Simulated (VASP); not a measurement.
# B14As11 in VASP: further runs

The runs below take B14As11 through single point, with PBE.

Everything below comes from runs of VASP 6.6.1. Logs are shortened: lines on timing, memory, paths and dates and some standing lists are left out, and cuts for length are marked.

### Step 1. The cell of the first run

The cell holds a disordered packing, 25 atoms: a = 7.179 Å, b = 7.266 Å, c = 7.633 Å, α = 89.75°, β = 89.30°, γ = 92.49°.

### Step 2. Single point, PBE

INCAR reads:

```
  ALGO = Normal
  EDIFF = 1E-6
  ENCUT = 420
  GGA = PE
  GGA_COMPAT = False
  ISIF = 2
  ISMEAR = -1
  ISYM = -1
  LASPH = True
  LCHARG = True
  LELF = True
  LREAL = Auto
  LVHAR = True
  LWAVE = False
  NBANDS = 66
  NELM = 120
  PREC = Accurate
  SIGMA = 0.2482
```

KPOINTS reads:

```
explicit points
1
Reciprocal
  0.25000000   0.25000000   0.25000000 1
```

POSCAR reads:

```
B14As11
1.0
    7.1768880000     -0.1572900000      0.0453350000
   -0.1572900000      7.2646500000      0.0165920000
    0.0453350000      0.0165920000      7.6326130000
B As
14 11
Direct
    0.6446867667      0.7795327098      0.1701109592
    0.7937225111      0.1973009709      0.9075527571
    0.9365914544      0.2699595410      0.0647836406
    0.0367606237      0.0522980475      0.1966048492
    0.8256195119      0.9477944673      0.2060400198
    0.5044843041      1.1243472148     -0.0419273144
    0.3562016173      0.9074572399      1.0354215613
    0.5794957219      0.9294604559      0.8626434949
    0.5354582407      0.3527629677      0.7696319671
    0.3845797020      0.4927722630      1.0357714982
    0.5068755062      0.7209283246      0.0248611001
    0.7735155973      0.7764976925      0.3961732398
    0.7211482777      0.0755071763      0.0681174229
    0.6267044712      0.5424056908      1.0516420468
    0.8865757500      0.7761948723      0.6308112914
    0.1364269781      0.6113565534      0.9870548205
    0.8838907166      0.4836152677      0.2090475005
    0.2077721939      0.8746234187      0.5828995779
    0.6685416248      0.1580278378      0.6505533122
    0.0940818507     -0.0549612198     -0.0368756131
    0.4940974264      0.3002585524      0.1954731890
    0.2796300827      0.3093363280      0.8315369143
    0.5085901100      0.6586071185      0.4514184668
    0.7620519933      0.5022669281      0.6927265617
    0.1537806431      0.1609276846      0.3847548988
```

Potentials or basis: VASP PAW PBE potentials, release 64 (B, As).

Run with:

```console
> cat potpaw_PBE.64/B/POTCAR potpaw_PBE.64/As/POTCAR > POTCAR
> mpirun -np 1 vasp_std > vasp.out
```

OUTCAR:

```text
EDIFF = 1E-6
   ENCUT = 420
   GGA = PE
   ISIF = 2
   ISMEAR = -1
   ISYM = -1
   LASPH = True
   LREAL = Auto
   NELM = 120
   PREC = Accurate

 ion  position               nearest neighbor table
   1  0.645  0.780  0.170-  11 1.54   5 1.77  14 1.95  12 1.97  23 2.49
   2  0.794  0.197  0.908-  13 1.58   3 1.66   6 2.15  19 2.18
   3  0.937  0.270  0.065-   2 1.66  17 1.95   4 2.03  13 2.05
   4  0.037  0.052  0.197-   5 1.67  25 1.84  20 1.99   3 2.03
   5  0.826  0.948  0.206-  13 1.61   4 1.67   1 1.77  12 1.93
   6  0.504  0.124  0.958-   8 1.70  13 1.82   7 1.95   2 2.15  21 2.22  22 2.36
   7  0.356  0.907  0.035-  11 1.77   6 1.95  20 2.00   8 2.06
   8  0.579  0.929  0.863-   6 1.70  11 2.00   7 2.06  13 2.14  19 2.38
   9  0.535  0.353  0.770-  22 1.90  19 1.96  24 2.00
  10  0.385  0.493  0.036-  14 1.77  11 1.84  21 2.04  16 2.05  22 2.18
  11  0.507  0.721  0.025-   1 1.54  14 1.60   7 1.77  10 1.84   8 2.00
  12  0.774  0.776  0.396-   5 1.93   1 1.97  15 1.98  23 2.09
  13  0.721  0.076  0.068-   2 1.58   5 1.61   6 1.82   3 2.05   8 2.14  21 2.54
  14  0.627  0.542  0.052-  11 1.60  10 1.77   1 1.95  21 2.24  17 2.27
  15  0.887  0.776  0.631-  12 1.98  24 2.19  18 2.41
  16  0.136  0.611  0.987-  10 2.05  20 2.46  17 2.60  22 2.73
  17  0.884  0.484  0.209-   3 1.95  14 2.27  16 2.60
  18  0.208  0.875  0.583-  15 2.41  25 2.61  23 2.90
  19  0.669  0.158  0.651-   9 1.96   2 2.18   8 2.38  24 2.58
  20  0.094  0.945  0.963-   4 1.99   7 2.00  16 2.46
  21  0.494  0.300  0.195-  10 2.04   6 2.22  14 2.24  13 2.54
  22  0.280  0.309  0.832-   9 1.90  10 2.18   6 2.36  16 2.73
  23  0.509  0.659  0.451-  12 2.09   1 2.49  24 2.87  18 2.90
  24  0.762  0.502  0.693-   9 2.00  15 2.19  19 2.58  23 2.87
  25  0.154  0.161  0.385-   4 1.84  18 2.61

IMPORTANT INFORMATION: All symmetrisations will be switched off!
NOSYMM: (Re-)initialisation of all symmetry stuff for point group C_1.

----------------------------------------------------------------------------------------

                                     Primitive cell

  volume of cell :     397.7400

  direct lattice vectors                    reciprocal lattice vectors
     7.176888000 -0.157290000  0.045335000     0.139407623  0.003020279 -0.000834597
    -0.157290000  7.264650000  0.016592000     0.003020279  0.137718999 -0.000317317
     0.045335000  0.016592000  7.632613000    -0.000834597 -0.000317317  0.131022377

  length of vectors
     7.178754542  7.266371520  7.632765669     0.139442834  0.137752479  0.131025420

  position of ions in fractional coordinates (direct lattice)
     0.644686767  0.779532710  0.170110959
     0.793722511  0.197300971  0.907552757
     0.936591454  0.269959541  0.064783641
     0.036760624  0.052298048  0.196604849
     0.825619512  0.947794467  0.206040020
     0.504484304  0.124347215  0.958072686
[... 17 lines left out ...]
     0.762051993  0.502266928  0.692726562
     0.153780643  0.160927685  0.384754899

  ion indices of the primitive-cell ions
   primitive index   ion index
                 1           1
                 2           2
                 3           3
                 4           4
                 5           5
                 6           6
[... 17 lines left out ...]
                24          24
                25          25

----------------------------------------------------------------------------------------

 KPOINTS: explicit points

Read explicit list of k-points.

 Found      1 k-points:

 Following reciprocal coordinates:
            Coordinates               Weight
  0.250000  0.250000  0.250000      1.000000
   k-points           NKPTS =      1   k-points in BZ     NKDIM =      1   number of bands    NBANDS=     66
   number of dos      NEDOS =    301   number of ions     NIONS =     25
   total plane-waves  NPLWV = 129600
   dimension x,y,z NGX =    48 NGY =   50 NGZ =   54
   dimension x,y,z NGXF=    96 NGYF=  100 NGZF=  108
   ions per type =              14  11
   NGX,Y,Z   is equivalent  to a cutoff of  11.12, 11.44, 11.76 a.u.
   NGXF,Y,Z  is equivalent  to a cutoff of  22.23, 22.88, 23.52 a.u.
 SYSTEM =  unknown system
   PREC   = accura    normal or accurate (medium, high low for compatibility)
   ISTART =      0    job   : 0-new  1-cont  2-samecut
   ICHARG =      2    charge: 1-file 2-atom 10-const
   ISPIN  =      1    spin polarized calculation?
   LNONCOLLINEAR =      F non collinear calculations
   LSORBIT =      F    spin-orbit coupling
   LASPH  =      T    aspherical Exc in radial PAW
   ENCUT  =  420.0 eV  30.87 Ry    5.56 a.u.  12.00 12.14 12.75*2*pi/ulx,y,z
   NELM   =    120;   NELMIN=  2; NELMDL= -5     # of ELM steps
   EDIFF  = 0.1E-05   stopping-criterion for ELM
   LREAL  =      T    real-space projection
   EDIFFG = 0.1E-04   stopping-criterion for IOM
   NSW    =      0    number of steps for IOM
   IBRION =     -1    ionic relax: 0-MD 1-quasi-New 2-CG
   NFREE  =      0    steps in history (QN), initial steepest desc. (CG)
   ISIF   =      2    stress and relaxation
   ISYM   =     -1    0-nonsym 1-usesym 2-fastsym
   POTIM  = 0.5000    time-step for ionic-motion
   TEBEG  =    0.0;   TEEND  =   0.0 temperature during run
   PSTRESS=    0.0 pullay stress
   NELECT =      97.0000    total number of electrons
   NUPDOWN=      -1.0000    fix difference up-down
   EMIN   =  10.00;   EMAX   =-10.00  energy-range for DOS
   EFERMI =   0.00;   METHOD = LEGACY
   ISMEAR =    -1;   SIGMA  =   0.25  broadening in eV -4-tet -1-fermi 0-gaus
   EFERMI_NEDOS =   21; number of points for ismear=-14 and -15
   IALGO  =     38    algorithm
   IMIX   =      4    mixing-type and parameters
     AMIX     =   0.40;   BMIX     =  1.00
     AMIX_MAG =   1.60;   BMIX_MAG =  1.00
  volume/ion in A,a.u.               =      15.91       107.36
  Fermi-wavevector in a.u.,A,eV,Ry     =   1.022819  1.932849 14.233867  1.046160
  Thomas-Fermi vector in A             =   2.156520
   LORBIT       =      0    0 simple, 1 ext, 2 COOP (PROOUT), +10 PAW based schemes
   GGA     = PE    functional components
   LHFCALC =     F    Hartree Fock is set to
   AEXX    =    0.0000 exact exchange contribution
   IVDW    =     0    specifies the selected vdW correction
   LEPSILON=     F    determine dielectric tensor
   LRPA    =     F    only Hartree local field effects (RPA)
 non-spin polarized calculation
  energy-cutoff  :      420.00
  volume of cell :      397.74
 maximum number of plane-waves:      7793
 NGX is ok and might be reduce to    48
   NGX = 23   NGY = 25   NGZ = 25

 number of electron      96.9999994 magnetization

 Free energy of the ion-electron system (eV)
  ---------------------------------------------------
  ext. energy  EPLUGINS =         0.00000000
  ---------------------------------------------------
  free energy    TOTEN  =      -124.22082536 eV

  energy without entropy =     -122.31946060  energy(sigma->0) =     -123.27014298

 E-fermi :   3.9430     XC(G=0):  -9.6330

 val. band max:        3.8599811399   @ k =   0.2500   0.2500   0.2500
 cond. band min:       4.0893116642   @ k =   0.2500   0.2500   0.2500
 fundamental gap:      0.2293305243
 Fermi energy:         3.9429814509

 k-point     1 :       0.2500    0.2500    0.2500
  band No.  band energies     occupation
      1     -10.8054      2.00000
      2     -10.0705      2.00000
      3      -9.7368      2.00000
      4      -9.2329      2.00000
      5      -8.9394      2.00000
      6      -8.3383      2.00000
[... 52 lines left out ...]
     59       6.3139      0.00014
     60       6.4597      0.00008
 [bands above 60 left out]

------------------------ aborting loop because EDIFF is reached ----------------------------------------

  FORCE on cell =-STRESS in cart. coord.  units (eV):
  Direction    XX          YY          ZZ          XY          YZ          ZX
  --------------------------------------------------------------------------------------
  -------------------------------------------------------------------------------------
  Total        8.9829407     12.5911190      7.9745472     -2.1716136      6.3460054     -2.6461966
  in kB       36.1851063     50.7195802     32.1230930     -8.7476998     25.5629964    -10.6594166
  external PRESSURE =      39.6759265 kB  Pullay stress =       0.0000000 kB

 VOLUME and BASIS-vectors are now :
 -----------------------------------------------------------------------------
  energy-cutoff  :      420.00
  volume of cell :      397.74
      direct lattice vectors                 reciprocal lattice vectors
     7.176888000 -0.157290000  0.045335000     0.139407623  0.003020279 -0.000834597
    -0.157290000  7.264650000  0.016592000     0.003020279  0.137718999 -0.000317317
     0.045335000  0.016592000  7.632613000    -0.000834597 -0.000317317  0.131022377

 POSITION                                       TOTAL-FORCE (eV/Angst)
 -----------------------------------------------------------------------------------
      4.51194      5.56445      1.34055         2.962982      0.982517      3.000881
      5.70657      1.32354      6.96626        -0.161932      0.788364     -2.606107
      6.68229      1.81492      0.54141        -0.029916     -3.002879     -0.752425
      0.26451      0.37741      1.50314        -2.040361      0.730486     -1.305499
      5.78564      6.75895      1.62578        -0.657851     -2.082681      2.050030
      3.64450      0.83988      7.33753        -0.654731      0.049207      0.590126
[... 17 lines left out ...]
      5.42156      3.54042      5.33020        -0.817297     -2.585333      0.681033
      1.09580      1.15128      2.94633         1.886791      0.719822      2.479380
 -----------------------------------------------------------------------------------
    total drift:                               -0.004274     -0.021638     -0.003164

  FREE ENERGIE OF THE ION-ELECTRON SYSTEM (eV)
  ---------------------------------------------------
  free  energy   TOTEN  =      -124.2208253563 eV

  energy  without entropy=     -122.3194606010  energy(sigma->0) =     -123.27014298
```

Wall time 82 s (1 thread of Intel Xeon Platinum 8259CL at 2.50GHz (Skylake/Cascade Lake), shared host); peak memory 0.31 GiB.

What came out:

| Quantity | Value |
| --- | --- |
| Free energy | -124.2208 eV |
| Pressure | 4.0 GPa |
| Largest force | 4.330 eV/Å |
| Band gap on the k mesh | zero (an odd number of electrons rules out a gap without spin polarisation) |

Forces on the atoms (eV/Å):
```
B    2.963  0.983  3.001
B   -0.162  0.788 -2.606
B   -0.030 -3.003 -0.752
B   -2.040  0.730 -1.305
B   -0.658 -2.083  2.050
B   -0.655  0.049  0.590
B    3.243  0.139 -1.185
B   -0.410 -0.268  1.445
B    0.058  0.362  0.848
B    0.576  0.483 -0.648
B   -2.823  1.497 -2.819
B   -1.258  1.394 -2.902
B   -1.386 -0.929  0.359
B    1.266 -0.032  0.244
As   0.963  3.920 -0.681
As  -0.908 -0.534  0.261
As  -0.937  1.197  0.568
As   1.611  0.434 -0.408
As   1.082 -2.332 -0.473
As  -0.766  0.334 -0.608
As  -0.327 -0.558  2.003
As  -0.333 -0.238 -0.052
As  -0.139 -0.470 -0.089
As  -0.817 -2.585  0.681
As   1.887  0.720  2.479
```

Levels at points of the mesh, in eV from the Fermi level:
```csv
k point,band 46,band 47,band 48,band 49,band 50,band 51,band 52,band 53
"(0.25, 0.25, 0.25)",-0.53,-0.36,-0.22,-0.08,0.15,0.45,0.74,1.02
```

Caveat: the atoms stand as in a frame of molecular dynamics.

### Step 3. Single point, PBE

INCAR reads:

```
PREC = Accurate
ENCUT = 520
EDIFF = 1E-7
ISMEAR = -1
SIGMA = 0.3447
LREAL = Auto
LASPH = T
NELM = 100
ALGO = Normal
ISIF = 2
LWAVE = F
LCHARG = F
GGA = PE
NBANDS = 66
ISYM = 0
```

KPOINTS reads:

```
Automatic mesh
0
Gamma
  1 1 1
  0.25 0.25 0.25
```

POSCAR reads:

```
B14As11
1.0
    7.1768880000     -0.1572900000      0.0453350000
   -0.1572900000      7.2646500000      0.0165920000
    0.0453350000      0.0165920000      7.6326130000
B As
14 11
Direct
    0.7066285083      0.8928555480      0.0986343389
    0.8584384919      0.0170528215      0.6338000827
    0.9262344035      0.1913720197      0.8071761163
    0.9103701833      0.1573962206      0.2204479448
    0.8141351151      0.0929523107      1.0108069045
    0.3062373671      0.8146830595      0.8343049107
    0.3860278281      0.6238241542      0.8299286153
    0.5758075677      0.4933912086      0.7621943386
    0.4265555457      0.5266628671      0.5956198374
    0.4871843157      0.3432236172      0.9027103474
    0.4740003169      0.7701910228      0.0960882186
    0.7202470876      0.8610074306      0.2983385589
    0.3633910582      0.9562871420      0.0037604357
    0.5701931486      0.5929140177      0.9600326473
    0.8307969060      0.7462046066      0.5550717422
    0.1262566064      0.6376920569      0.9531280533
    0.7748258845      0.5396937007      0.1129773867
    0.1813642322      0.9252380753      0.6077625451
    0.6897786844      0.2168353666      0.4206390591
    0.0740068019      0.0820564091      0.9840547951
    0.4869297620      0.1750289828      0.1134210471
    0.2438017062      0.3057186286      0.7084580033
    0.4339544732      0.7326163241      0.3715356856
    0.8326142040      0.4425855727      0.6639107807
    0.1933663286      0.1800830838      0.4326190518
```

Potentials or basis: VASP PAW PBE potentials, release 64 (B, As).

Run with:

```console
> cat potpaw_PBE.64/B/POTCAR potpaw_PBE.64/As/POTCAR > POTCAR
> mpirun -np 1 vasp_std > vasp.out
```

Run time: 85 s. Hardware: 1 thread of Intel Xeon 8259CL, shared host; peak memory 0.39 GiB.

The run converged. Its results:

| Quantity | Value |
| --- | --- |
| Free energy | -122.9798 eV |
| Pressure | 3.5 GPa |
| Largest force | 4.681 eV/Å |
| Band gap on the k mesh | zero (an odd number of electrons rules out a gap without spin polarisation) |

Forces in eV/Å, atoms in the order of the input:
```
B    0.003  0.732 -2.445
B    0.506  1.597  1.146
B   -2.272 -1.372 -1.568
B   -1.050  0.299  0.201
B   -2.865 -0.087  0.375
B   -0.824  4.593 -0.371
B    2.852 -2.636 -1.198
B    0.064  0.136 -0.557
B   -0.280  0.612 -0.464
B   -0.638 -0.422  0.688
B    0.306 -0.763 -0.474
B   -0.083 -1.717  3.197
B   -0.075 -1.290 -0.283
B   -0.643  0.378  0.853
As  -0.253  3.407 -1.774
As  -1.806 -1.135  0.988
As   1.052  0.556  0.923
As  -0.457 -2.112 -0.308
As   1.778 -1.107 -0.180
As   3.892 -0.859  2.164
As  -0.109  1.223 -0.555
As   0.630  1.789  0.485
As  -0.018 -0.618  1.331
As   0.777 -2.117  0.982
As  -0.487  0.912 -3.159
```

Stress tensor (GPa, compression positive):
```
 3.57 -0.68 -0.97
-0.68  5.67 -1.63
-0.97 -1.63  1.16
```

Levels at points of the mesh, in eV from the Fermi level:
| k point | band 46 | band 47 | band 48 | band 49 | band 50 | band 51 |
| --- | --- | --- | --- | --- | --- | --- |
| (0.25, 0.25, 0.25) | -0.69 | -0.38 | -0.08 | 0.02 | 0.17 | 0.36 |

Caveat: the k points lie up to 0.88 Å⁻¹ apart, too coarse for converged energies and pressures of a metal; the atoms stand as in a frame of molecular dynamics; so wide a smearing shifts energies and pressures.

(Part 1 of 2 ends here.)
